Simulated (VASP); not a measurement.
A run of VASP 6.6.1:

File INCAR:

```
PREC     = Accurate       # precision mode
ENCUT    = 520            # plane-wave cutoff, eV
EDIFF    = 1E-6           # SCF threshold, eV
ISMEAR   = 1              # smearing method
SIGMA    = 0.0982         # smearing width, eV
LREAL    = F              # projectors in reciprocal space
LASPH    = T              # aspherical terms in the spheres
NELM     = 100            # most SCF steps
ALGO     = Fast           # electronic algorithm
ISIF     = 2              # what is computed and relaxed
LWAVE    = F              # write WAVECAR
LCHARG   = F              # write CHGCAR
GGA      = PE             # functional
NBANDS   = 22             # bands
```

File KPOINTS:

```
regular mesh
0
Gamma
  7 7 5
```

POSCAR

```
BaSiGeH
1.0
    2.1706570000      3.7596840000      0.0000000000
   -2.1706570000      3.7596840000      0.0000000000
    0.0000000000      0.0000000000      5.2271760000
Si Ba Ge H
1 1 1 1
Direct
    0.6667000000      0.6666000000      0.5506000000
    0.0000000000      0.0000000000      0.0000000000
    0.3333000000      0.3334000000      0.4463000000
    0.6667000000      0.6666000000      0.8830000000
```

Potentials or basis: VASP PAW PBE potentials, release 64 (Si, Ba_sv, Ge_d, H).

The run is started by

```bash
$ cat potpaw_PBE.64/Si/POTCAR potpaw_PBE.64/Ba_sv/POTCAR potpaw_PBE.64/Ge_d/POTCAR potpaw_PBE.64/H/POTCAR > POTCAR
$ mpirun -np 1 vasp_std > vasp.out
```

Hardware: 1 thread of AMD EPYC 7R43 64-Core Processor (Zen 3), on a shared host.

**Question.** Estimate the wall time of this run.

**Answer.** Run time: 6.4 min on 1 thread of AMD EPYC 7R43 64-Core Processor (Zen 3), with other jobs on the host, peak memory 0.27 GiB. Counts: scf iterations 32, k points 72.
